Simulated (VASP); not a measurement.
Computed with LDA (Ceperley-Alder, Perdew-Zunger), VASP's LDA PAW potentials (set 64) (plane waves; VASP).

Input for VASP

File KPOINTS:
```
Automatic mesh
0
Gamma
7 7 7
0 0 0
```

### POSCAR
```
TlCl
1
    3.6953272533     0.0000000000     0.0000000000
    0.0000000000     3.6953272533     0.0000000000
    0.0000000000     0.0000000000     3.6953272533
Tl Cl
1 1
Direct
  0.0000000000   0.0000000000   0.0000000000
  0.5000000000   0.5000000000   0.5000000000
```

INCAR:
```
! general
SYSTEM   = TlCl
PREC     = Accurate
ENCUT    = 400   ! plane-wave cut-off (eV)
LREAL    = F
LASPH    = T

! electronic loop
EDIFF    = 1E-8
NELM     = 100   ! most electronic steps
ALGO     = Normal
LMAXMIX  = 4   ! l cut-off of mixed one-centre charges

! smearing
ISMEAR   = 0   ! Gaussian
SIGMA    = 0.01   ! width (eV)

! output
LWAVE    = F
LCHARG   = F

! other
LEPSILON = T
```

POTCAR, in this order: Tl_d Cl (LDA.64 set). Program: vasp_std.

Question: What will the output report for the number of irreducible k-points (NKPTS), largest plane-wave count, number of space-group operations, FFT grid (NGX, NGY, NGZ)?

Answer: 
```
Property                                      Result
--------------------------------------  ------------
number of irreducible k-points (NKPTS)            20
largest plane-wave count                         934
number of space-group operations                  48
FFT grid (NGX, NGY, NGZ)                24 × 24 × 24
```

The compound is TlCl in the CsCl type structure. It was relaxed first, which changed the volume by -11 %.
